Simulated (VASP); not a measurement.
# Ta2Si2As (a cell with a defect) in VASP: single point with PBE

Aim: the single point of Ta2Si2As (a cell with a defect) with PBE.

Everything below comes from runs of VASP 6.6.1. Logs are shortened: lines on timing, memory, paths and dates and some standing lists are left out, and cuts for length are marked.

**1. The structure**

The cell holds a defect, 5 atoms: a = 3.488 Å, b = 3.486 Å, c = 7.945 Å, α = 90.73°, β = 88.72°, γ = 90.27°.

The cell was built by a generator and needn't be a form met in nature.

**2. Single point, PBE**

File INCAR:

```
ALGO = Normal
EDIFF = 1E-7
ENCUT = 520
GGA = PE
ISIF = 2
ISMEAR = -1
LASPH = True
LCHARG = True
LELF = True
LREAL = False
LVHAR = True
LWAVE = False
NBANDS = 26
NELM = 100
PREC = Accurate
SIGMA = 0.1
```

File KPOINTS:

```
Automatic mesh
0
Gamma
  5 5 3
  0 0.5 0
```

File POSCAR:

```
Ta2Si2As
1.0
    3.4875210000     -0.0079530000      0.0392700000
   -0.0079530000      3.4862390000     -0.0223430000
    0.0881820000     -0.0501700000      7.9447510000
Si As Ta
2 1 2
Direct
    0.0046480000      0.0017800000      0.0001350000
    0.5005680000      0.5001460000      0.0011440000
    0.0119180000      0.5115060000      0.3901190000
    0.5035880000      0.9903740000      0.2563650000
    0.9873370000      0.4946880000      0.7484550000
```

Potentials or basis: VASP PAW PBE potentials, release 64 (Si, As, Ta_pv).

The run is started by

```bash
cat potpaw_PBE.64/Si/POTCAR potpaw_PBE.64/As/POTCAR potpaw_PBE.64/Ta_pv/POTCAR > POTCAR
mpirun -np 1 vasp_std > vasp.out
```

OUTCAR:

```text
EDIFF = 1E-7
   ENCUT = 520
   GGA = PE
   ISIF = 2
   ISMEAR = -1
   LASPH = True
   LREAL = False
   NELM = 100
   PREC = Accurate

 ion  position               nearest neighbor table
   1  0.005  0.002  0.000-   2 2.45   2 2.47   2 2.47   2 2.48   5 2.65   4 2.65   5 2.66   4 2.71

   2  0.501  0.500  0.001-   1 2.45   1 2.47   1 2.47   1 2.48   5 2.60   4 2.64   4 2.71   5 2.72

   3  0.012  0.512  0.390-   4 2.61   4 2.69   4 2.70   4 2.75   5 2.85
   4  0.504  0.990  0.256-   3 2.61   2 2.64   1 2.65   3 2.69   3 2.70   1 2.71   2 2.71   3 2.75

   5  0.987  0.495  0.748-   2 2.60   1 2.65   1 2.66   2 2.72   3 2.85

  LATTYP: Found a triclinic cell.
 ALAT       =     7.9453987657
 B/A-ratio  =     0.4389648973
 C/A-ratio  =     0.4387847319
 COS(alpha) =     0.0046334236
 COS(beta)  =     0.0127477597
 COS(gamma) =     0.0223706512

  Lattice vectors:

 A1 = (  -0.0881820000,   0.0501700000,  -7.9447510000)
 A2 = (  -3.4875210000,   0.0079530000,  -0.0392700000)
 A3 = (  -0.0079530000,   3.4862390000,  -0.0223430000)

Analysis of symmetry for initial positions (statically):
=====================================================================
 Subroutine PRICEL returns:
 Original cell was already a primitive cell.

 Routine SETGRP: Setting up the symmetry group for a
 triclinic supercell.

 Subroutine GETGRP returns: Found  1 space group operations
 (whereof  1 operations were pure point group operations)
 out of a pool of  2 trial point group operations.

The static configuration has the point symmetry C_1 .

Analysis of symmetry for dynamics (positions and initial velocities):
=====================================================================
 Subroutine PRICEL returns:
 Original cell was already a primitive cell.

 Routine SETGRP: Setting up the symmetry group for a
 triclinic supercell.

 Subroutine GETGRP returns: Found  1 space group operations
 (whereof  1 operations were pure point group operations)
 out of a pool of  2 trial point group operations.

The dynamic configuration has the point symmetry C_1 .

 Subroutine INISYM returns: Found  1 space group operations
 (whereof  1 operations are pure point group operations),
 and found     1 'primitive' translations

----------------------------------------------------------------------------------------

                                     Primitive cell

  volume of cell :      96.5785

  direct lattice vectors                    reciprocal lattice vectors
     3.487521000 -0.007953000  0.039270000     0.286773866  0.000633830 -0.003179016
    -0.007953000  3.486239000 -0.022343000     0.000633831  0.286855077  0.001804415
     0.088182000 -0.050170000  7.944751000    -0.001415708  0.000803589  0.125890057

  length of vectors
     3.487751153  3.486319668  7.945398766     0.286792187  0.286861452  0.125900582

  position of ions in fractional coordinates (direct lattice)
     0.004648000  0.001780000  0.000135000
     0.500568000  0.500146000  0.001144000
     0.011918000  0.511506000  0.390119000
     0.503588000  0.990374000  0.256365000
     0.987337000  0.494688000  0.748455000

  ion indices of the primitive-cell ions
   primitive index   ion index
                 1           1
                 2           2
                 3           3
                 4           4
                 5           5

----------------------------------------------------------------------------------------

 KPOINTS: Automatic mesh

Automatic generation of k-mesh.
 Grid dimensions read from file:
 generate k-points for:    5    5    3

 Generating k-lattice:

  Cartesian coordinates                     Fractional coordinates (reciprocal lattice)
     0.057354773  0.000126766 -0.000635803     0.200000000  0.000000000  0.000000000
     0.000126766  0.057371015  0.000360883    -0.000000000  0.200000000  0.000000000
    -0.000471903  0.000267863  0.041963352    -0.000000000  0.000000000  0.333333333

  Length of vectors
     0.057358437  0.057372290  0.041966861

  Shift w.r.t. Gamma in fractional coordinates (k-lattice)
     0.000000000  0.500000000  0.000000000

 Subroutine IBZKPT returns following result:
 ===========================================

 Found     38 irreducible k-points:

 Following reciprocal coordinates:
            Coordinates               Weight
 -0.000000  0.100000  0.000000      2.000000
  0.200000  0.100000  0.000000      2.000000
  0.400000  0.100000  0.000000      2.000000
 -0.400000  0.100000  0.000000      2.000000
 -0.200000  0.100000 -0.000000      2.000000
  0.000000  0.300000 -0.000000      2.000000
[... 16 lines left out ...]
 -0.200000  0.300000  0.333333      2.000000
  0.000000  0.500000  0.333333      2.000000
 [... further k-points ...]
   k-points           NKPTS =     38   k-points in BZ     NKDIM =     38   number of bands    NBANDS=     26
   number of dos      NEDOS =    301   number of ions     NIONS =      5
   total plane-waves  NPLWV =  47040
   dimension x,y,z NGX =    28 NGY =   28 NGZ =   60
   dimension x,y,z NGXF=    56 NGYF=   56 NGZF=  120
   ions per type =               2   1   2
   NGX,Y,Z   is equivalent  to a cutoff of  13.35, 13.35, 12.55 a.u.
   NGXF,Y,Z  is equivalent  to a cutoff of  26.69, 26.70, 25.11 a.u.
 SYSTEM =  unknown system
   PREC   = accura    normal or accurate (medium, high low for compatibility)
   ISTART =      0    job   : 0-new  1-cont  2-samecut
   ICHARG =      2    charge: 1-file 2-atom 10-const
   ISPIN  =      1    spin polarized calculation?
   LNONCOLLINEAR =      F non collinear calculations
   LSORBIT =      F    spin-orbit coupling
   LASPH  =      T    aspherical Exc in radial PAW
   ENCUT  =  520.0 eV  38.22 Ry    6.18 a.u.   6.48  6.48 14.77*2*pi/ulx,y,z
   NELM   =    100;   NELMIN=  2; NELMDL= -5     # of ELM steps
   EDIFF  = 0.1E-06   stopping-criterion for ELM
   LREAL  =      F    real-space projection
   EDIFFG = 0.1E-05   stopping-criterion for IOM
   NSW    =      0    number of steps for IOM
   IBRION =     -1    ionic relax: 0-MD 1-quasi-New 2-CG
   NFREE  =      0    steps in history (QN), initial steepest desc. (CG)
   ISIF   =      2    stress and relaxation
   ISYM   =      2    0-nonsym 1-usesym 2-fastsym
   POTIM  = 0.5000    time-step for ionic-motion
   TEBEG  =    0.0;   TEEND  =   0.0 temperature during run
   PSTRESS=    0.0 pullay stress
   NELECT =      35.0000    total number of electrons
   NUPDOWN=      -1.0000    fix difference up-down
   EMIN   =  10.00;   EMAX   =-10.00  energy-range for DOS
   EFERMI =   0.00;   METHOD = LEGACY
   ISMEAR =    -1;   SIGMA  =   0.10  broadening in eV -4-tet -1-fermi 0-gaus
   EFERMI_NEDOS =   21; number of points for ismear=-14 and -15
   IALGO  =     38    algorithm
   IMIX   =      4    mixing-type and parameters
     AMIX     =   0.40;   BMIX     =  1.00
     AMIX_MAG =   1.60;   BMIX_MAG =  1.00
  volume/ion in A,a.u.               =      19.32       130.35
  Fermi-wavevector in a.u.,A,eV,Ry     =   1.167179  2.205648 18.535305  1.362306
  Thomas-Fermi vector in A             =   2.303682
   LORBIT       =      0    0 simple, 1 ext, 2 COOP (PROOUT), +10 PAW based schemes
   GGA     = PE    functional components
   LHFCALC =     F    Hartree Fock is set to
   AEXX    =    0.0000 exact exchange contribution
   IVDW    =     0    specifies the selected vdW correction
   LEPSILON=     F    determine dielectric tensor
   LRPA    =     F    only Hartree local field effects (RPA)
 non-spin polarized calculation
  energy-cutoff  :      520.00
  volume of cell :       96.58
 maximum number of plane-waves:      2625
 NGX is ok and might be reduce to    28
   NGX = 13   NGY = 13   NGZ = 29

 number of electron      35.0000001 magnetization

 Free energy of the ion-electron system (eV)
  ---------------------------------------------------
  ext. energy  EPLUGINS =         0.00000000
  ---------------------------------------------------
  free energy    TOTEN  =       -39.39176942 eV

  energy without entropy =      -39.31187336  energy(sigma->0) =      -39.35182139

 E-fermi :   5.9480     XC(G=0): -10.8126

 val. band max:        5.9212813449   @ k =  -0.2000  -0.1000   0.3333
 cond. band min:       5.9851070272   @ k =  -0.2000   0.3000  -0.0000
 fundamental gap:      0.0638256823
 Fermi energy:         5.9479908388

 k-point     1 :      -0.0000    0.1000    0.0000
  band No.  band energies     occupation
      1     -28.9114      2.00000
      2     -28.8822      2.00000
      3     -28.8690      2.00000
      4     -28.8417      2.00000
      5     -28.7898      2.00000
      6     -28.7766      2.00000
[... 18 lines left out ...]
     25      10.4683      0.00000
     26      10.5359      0.00000

 k-point     2 :       0.2000    0.1000    0.0000
  band No.  band energies     occupation
      1     -28.9086      2.00000
      2     -28.8914      2.00000
      3     -28.8752      2.00000
      4     -28.8565      2.00000
      5     -28.8190      2.00000
      6     -28.7851      2.00000
[... 18 lines left out ...]
     25      10.4350      0.00000
     26      10.6970      0.00000

 k-point     3 :       0.4000    0.1000    0.0000
  band No.  band energies     occupation
      1     -28.9458      2.00000
      2     -28.9040      2.00000
      3     -28.9019      2.00000
      4     -28.8573      2.00000
      5     -28.8528      2.00000
      6     -28.7774      2.00000
[... 572 lines left out ...]
 k-point    23 :      -0.2000    0.3000    0.3333
  band No.  band energies     occupation
      1     -28.9682      2.00000
      2     -28.8858      2.00000
      3     -28.8668      2.00000
      4     -28.8572      2.00000
      5     -28.8501      2.00000
      6     -28.8100      2.00000
[... 18 lines left out ...]
     25      10.1785      0.00000
     26      10.8272      0.00000

 k-point    24 :       0.0000    0.5000    0.3333
  band No.  band energies     occupation
      1     -29.0082      2.00000
      2     -28.9080      2.00000
      3     -28.8638      2.00000
      4     -28.8627      2.00000
      5     -28.8338      2.00000
      6     -28.7646      2.00000
[... 18 lines left out ...]
     25       9.4730      0.00000
     26      10.2501      0.00000

 [... further k-points ...]

------------------------ aborting loop because EDIFF is reached ----------------------------------------

  FORCE on cell =-STRESS in cart. coord.  units (eV):
  Direction    XX          YY          ZZ          XY          YZ          ZX
  --------------------------------------------------------------------------------------
  -------------------------------------------------------------------------------------
  Total       -2.5253580     -2.3229706     -5.6328368      0.3735434      0.1295271     -2.0791964
  in kB      -41.8941363    -38.5366542    -93.4452977      6.1968556      2.1487747    -34.4925900
  external PRESSURE =     -57.9586961 kB  Pullay stress =       0.0000000 kB

 VOLUME and BASIS-vectors are now :
 -----------------------------------------------------------------------------
  energy-cutoff  :      520.00
  volume of cell :       96.58
      direct lattice vectors                 reciprocal lattice vectors
     3.487521000 -0.007953000  0.039270000     0.286773866  0.000633830 -0.003179016
    -0.007953000  3.486239000 -0.022343000     0.000633831  0.286855077  0.001804415
     0.088182000 -0.050170000  7.944751000    -0.001415708  0.000803589  0.125890057

 POSITION                                       TOTAL-FORCE (eV/Angst)
 -----------------------------------------------------------------------------------
      0.01621      0.00616      0.00122        -0.091278     -0.137766     -0.649559
      1.74186      1.73959      0.01757        -0.150849     -0.115898     -0.638096
      0.07190      1.76357      3.08844        -0.506602     -0.492560      1.245378
      1.77100      3.43581      2.03440         0.154056      0.750378      0.162498
      3.50542      1.67920      5.97401         0.594673     -0.004154     -0.120221
 -----------------------------------------------------------------------------------
    total drift:                                0.000325      0.000027     -0.000332

  FREE ENERGIE OF THE ION-ELECTRON SYSTEM (eV)
  ---------------------------------------------------
  free  energy   TOTEN  =       -39.3917694199 eV

  energy  without entropy=      -39.3118733611  energy(sigma->0) =      -39.35182139
```

Wall time 49 s (1 thread of Intel Xeon 6975P-C (Granite Rapids), shared host); peak memory 0.26 GiB.

Results:

* Free energy: -39.3918 eV
* Pressure: -5.8 GPa
* Largest force: 1.432 eV/Å
* Band gap on the k mesh: none (metal or under the smearing width)

Forces on the atoms (eV/Å):
```
Si  -0.091 -0.138 -0.650
Si  -0.151 -0.116 -0.638
As  -0.507 -0.493  1.245
Ta   0.154  0.750  0.162
Ta   0.595 -0.004 -0.120
```

Stress tensor (GPa, compression positive):
```
-4.19  0.62 -3.45
 0.62 -3.85  0.21
-3.45  0.21 -9.34
```

Caveat: the k mesh is coarse (spacing up to 0.36 Å⁻¹), so the values aren't converged.
